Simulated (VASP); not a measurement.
All values below come from PBE GGA, VASP's PBE PAW potentials (set 64) (plane waves; VASP).

The input files of a VASP run:

INCAR:
```
SYSTEM  =  NbN
PREC  =  Accurate; ENCUT  =  600; LREAL  =  .FALSE.
LASPH  =  .TRUE.
EDIFF  =  1E-7; NELM  =  100; ALGO  =  Normal
LMAXMIX  =  4
ISMEAR  =  1; SIGMA  =  0.1
GGA  =  PE
IBRION  =  2; NSW  =  40; ISIF  =  3
EDIFFG  =  -0.01; PSTRESS  =  200
LWAVE  =  .FALSE.; LCHARG  =  .FALSE.
```

### KPOINTS
```
Automatic mesh
0
Gamma
14 14 14
0 0 0
```

File POSCAR:
```
NbN
1
   -0.0000000000     2.1673191300     2.1673191300
    2.1673191300    -0.0000000000     2.1673191300
    2.1673191300     2.1673191300    -0.0000000000
Nb N
1 1
Direct
  0.0000000000   0.0000000000   0.0000000000
  0.5000000000   0.5000000000   0.5000000000
```

POTCAR, in this order: Nb_sv N (PBE.64 set). Program: vasp_std.

Output

File OUTCAR:
```
 ion  position               nearest neighbor table
   1  0.000  0.000  0.000-   2 2.17   2 2.17   2 2.17   2 2.17   2 2.17   2 2.17
   2  0.500  0.500  0.500-   1 2.17   1 2.17   1 2.17   1 2.17   1 2.17   1 2.17
  LATTYP: Found a face centered cubic cell.
 ALAT       =     4.3346382600
 Subroutine PRICEL returns:
 Original cell was already a primitive cell.
 Subroutine GETGRP returns: Found 48 space group operations
The static configuration has the point symmetry O_h .
The dynamic configuration has the point symmetry O_h .
 Subroutine INISYM returns: Found 48 space group operations
 Subroutine IBZKPT returns following result:
 Found    104 irreducible k-points:

 Following reciprocal coordinates:
            Coordinates               Weight
  0.000000  0.000000  0.000000      1.000000
  0.071429  0.000000  0.000000      8.000000
  0.142857  0.000000  0.000000      8.000000
  0.214286  0.000000  0.000000      8.000000
  0.285714  0.000000  0.000000      8.000000
  0.357143  0.000000  0.000000      8.000000
  0.428571  0.000000  0.000000      8.000000
  0.500000  0.000000  0.000000      4.000000
  0.071429  0.071429  0.000000      6.000000
  0.142857  0.071429  0.000000     24.000000
  0.214286  0.071429  0.000000     24.000000
  0.285714  0.071429  0.000000     24.000000
  0.357143  0.071429  0.000000     24.000000
  0.428571  0.071429  0.000000     24.000000
  0.500000  0.071429  0.000000     24.000000
 -0.428571  0.071429  0.000000     24.000000
 -0.357143  0.071429  0.000000     24.000000
 -0.285714  0.071429  0.000000     24.000000
 -0.214286  0.071429  0.000000     24.000000
 -0.142857  0.071429  0.000000     24.000000
 -0.071429  0.071429  0.000000     12.000000
  0.142857  0.142857  0.000000      6.000000
  0.214286  0.142857  0.000000     24.000000
  0.285714  0.142857  0.000000     24.000000
  0.357143  0.142857  0.000000     24.000000
  0.428571  0.142857  0.000000     24.000000
  0.500000  0.142857  0.000000     24.000000
 -0.428571  0.142857  0.000000     24.000000
 -0.357143  0.142857  0.000000     24.000000
 -0.285714  0.142857  0.000000     24.000000
 -0.214286  0.142857  0.000000     24.000000
 -0.142857  0.142857  0.000000     12.000000
  0.214286  0.214286  0.000000      6.000000
  0.285714  0.214286  0.000000     24.000000
  0.357143  0.214286  0.000000     24.000000
  0.428571  0.214286  0.000000     24.000000
  0.500000  0.214286  0.000000     24.000000
 -0.428571  0.214286  0.000000     24.000000
 -0.357143  0.214286  0.000000     24.000000
 -0.285714  0.214286  0.000000     24.000000
   k-points           NKPTS =    104   k-points in BZ     NKDIM =    104   number of bands    NBANDS=     13
   number of dos      NEDOS =    301   number of ions     NIONS =      2
   total plane-waves  NPLWV =  13824
   dimension x,y,z NGX =    24 NGY =   24 NGZ =   24
   dimension x,y,z NGXF=    48 NGYF=   48 NGZF=   48
   ions per type =               1   1
   PREC   = accura    normal or accurate (medium, high low for compatibility)
   ISTART =      0    job   : 0-new  1-cont  2-samecut
   ICHARG =      2    charge: 1-file 2-atom 10-const
   ISPIN  =      1    spin polarized calculation?
   LNONCOLLINEAR =      F non collinear calculations
   LSORBIT =      F    spin-orbit coupling
   INIWAV =      1    electr: 0-lowe 1-rand  2-diag
   ENCUT  =  600.0 eV  44.10 Ry    6.64 a.u.   6.12  6.12  6.12*2*pi/ulx,y,z
   NELM   =    100;   NELMIN=  2; NELMDL= -5     # of ELM steps
   EDIFF  = 0.1E-06   stopping-criterion for ELM
   LREAL  =      F    real-space projection
   NLSPLINE    = F    spline interpolate recip. space projectors
   LMAXMIX     =    4 max onsite mixed and CHGCAR
...
```

**OSZICAR**
```
       N       E                     dE             d eps       ncg     rms          rms(c)
DAV:   1     0.190993105033E+03    0.19099E+03   -0.11344E+04  2712   0.164E+03
DAV:   2    -0.120209405989E+02   -0.20301E+03   -0.19603E+03  3062   0.544E+02
DAV:   3    -0.231884252605E+02   -0.11167E+02   -0.10726E+02  3809   0.111E+02
DAV:   4    -0.238879996274E+02   -0.69957E+00   -0.69754E+00  4115   0.272E+01
DAV:   5    -0.239102898817E+02   -0.22290E-01   -0.22162E-01  4029   0.372E+00    0.134E+01
DAV:   6    -0.205804083754E+02    0.33299E+01   -0.15180E+01  4445   0.400E+01    0.462E+00
DAV:   7    -0.204727039427E+02    0.10770E+00   -0.71451E-01  3755   0.100E+01    0.293E+00
DAV:   8    -0.204656526504E+02    0.70513E-02   -0.17330E-01  3669   0.454E+00    0.909E-01
DAV:   9    -0.204612620441E+02    0.43906E-02   -0.41047E-02  3856   0.210E+00    0.482E-01
DAV:  10    -0.204613399646E+02   -0.77920E-04   -0.25173E-03  3686   0.690E-01    0.167E-01
DAV:  11    -0.204612359291E+02    0.10404E-03   -0.69730E-04  3432   0.273E-01    0.348E-02
DAV:  12    -0.204612354601E+02    0.46902E-06   -0.32539E-05  3935   0.804E-02    0.890E-03
DAV:  13    -0.204612357987E+02   -0.33865E-06   -0.16236E-06  4264   0.169E-02    0.616E-03
DAV:  14    -0.204612361854E+02   -0.38663E-06   -0.22760E-07  2276   0.784E-03    0.126E-03
DAV:  15    -0.204612362370E+02   -0.51659E-07   -0.48802E-08  1697   0.279E-03
   1 F= -.17919573E+02 E0= -.17919334E+02  d E =-.179196E+02
```

**OUTCAR**
```
------------------------ aborting loop because EDIFF is reached ----------------------------------------
  FORCE on cell =-STRESS in cart. coord.  units (eV):
  Direction    XX          YY          ZZ          XY          YZ          ZX
  --------------------------------------------------------------------------------------
  Total        2.5471821      2.5471821      2.5471821     -0.0000000     -0.0000000      0.0000000
  in kB      200.4342759    200.4342759    200.4342759     -0.0000000     -0.0000000      0.0000000
  external PRESSURE =       0.4342759 kB  Pullay stress =     200.0000000 kB
  volume of cell :       20.36
      direct lattice vectors                 reciprocal lattice vectors
     0.000000000  2.167319130  2.167319130    -0.230699759  0.230699759  0.230699759
     2.167319130  0.000000000  2.167319130     0.230699759 -0.230699759  0.230699759
     2.167319130  2.167319130  0.000000000     0.230699759  0.230699759 -0.230699759
  FREE ENERGIE OF THE ION-ELECTRON SYSTEM (eV)
  ---------------------------------------------------
  free  energy   TOTEN  =       -20.4612362370 eV

  energy  without entropy=      -20.4605177158  energy(sigma->0) =      -20.46099673
  enthalpy is  TOTEN    =       -17.9195730312 eV   P V=        2.5416632059

 reached required accuracy - stopping structural energy minimisation
```
(Selected blocks of OUTCAR.)

**OUTCAR**
```
 val. band max:       14.6140171566   @ k =  -0.2857   0.3571   0.1429

 cond. band min:      14.6833416707   @ k =   0.2143   0.1429   0.0000


 Fermi energy:        14.6190094860

 k-point     1 :       0.0000    0.0000    0.0000
  band No.  band energies     occupation
      1     -41.7307      2.00000
      2     -17.3377      2.00000
      3     -17.3377      2.00000
      4     -17.3377      2.00000
      5      -3.2279      2.00000
      6      11.2010      2.00000
      7      11.2010      2.00000
      8      11.2010      2.00000
      9      12.5437      2.00000
     10      12.5437      2.00000
     11      12.5437      2.00000
     12      14.5224      2.04252
     13      14.5224      2.04252

 k-point     2 :       0.0714    0.0000    0.0000
  band No.  band energies     occupation
      1     -41.7228      2.00000
      2     -17.4043      2.00000
      3     -17.3429      2.00000
      4     -17.3429      2.00000
      5      -3.1061      2.00000
      6      10.5860      2.00000
      7      10.7183      2.00000
      8      10.7183      2.00000
      9      12.7419      2.00000
     10      12.7419      2.00000
     11      12.8785      2.00000
     12      15.0685     -0.00000
     13      15.0685     -0.00000

 k-point     3 :       0.1429    0.0000    0.0000
  band No.  band energies     occupation
      1     -41.7005      2.00000
      2     -17.5867      2.00000
      3     -17.3575      2.00000
      4     -17.3575      2.00000
      5      -2.7619      2.00000
      6       9.4452      2.00000
      7       9.8370      2.00000
      8       9.8370      2.00000
      9      13.1723      2.00000
     10      13.1723      2.00000
     11      13.3476      2.00000
     12      16.2836     -0.00000
     13      16.2836     -0.00000

 k-point     4 :       0.2143    0.0000    0.0000
  band No.  band energies     occupation
      1     -41.6680      2.00000
      2     -17.8408      2.00000
      3     -17.3785      2.00000
...
```

The compound is NbN in the rock salt structure, the cubic δ form, which competes with hexagonal ones. It was relaxed first under an external pressure of 20 GPa. VASP warned that the highest band is occupied, so more bands are needed.
